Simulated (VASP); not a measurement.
A cell of Dy (hcp) near equilibrium:

```
CELL_PARAMETERS angstrom
      1.81494    -3.14356     0.00000
      1.81494     3.14356     0.00000
      0.00000     0.00000     5.59080
ATOMIC_POSITIONS crystal
  Dy 0.33333 0.66667 0.25000
  Dy 0.66667 0.33333 0.75000
```

All values below come from PBE GGA, VASP's PBE PAW potentials (set 64) (plane waves; VASP).

The 4f electrons are frozen in the core of the lanthanide potential, so the 4f levels and their magnetism are missing.

```json
[
 {"run": "as it is", "ΔE (meV/atom)": "0.0", "σxx": "0.08", "σyy": "0.08", "σzz": "0.11", "largest shear component, with its sign (GPa)": "0.00", "largest force (eV/Å)": "0.000"},
 {"run": "after one change", "ΔE (meV/atom)": "7.4", "σxx": "0.45", "σyy": "-0.62", "σzz": "0.36", "largest shear component, with its sign (GPa)": "0.00", "largest force (eV/Å)": "0.183"}
]
```
Stress is in GPa, positive when the cell is compressed.

Problem. Which change was made?
A. uniaxial strain of -1.0 % along y with the ions relaxed
B. biaxial strain of -3.0 % in the xz plane
C. atom 2 (Dy) moved by -0.150 Å along y
D. uniaxial strain of -4.0 % along y

Solution. C, atom 2 (Dy) moved by -0.150 Å along y

The crystal is elemental Dy in the hcp structure.
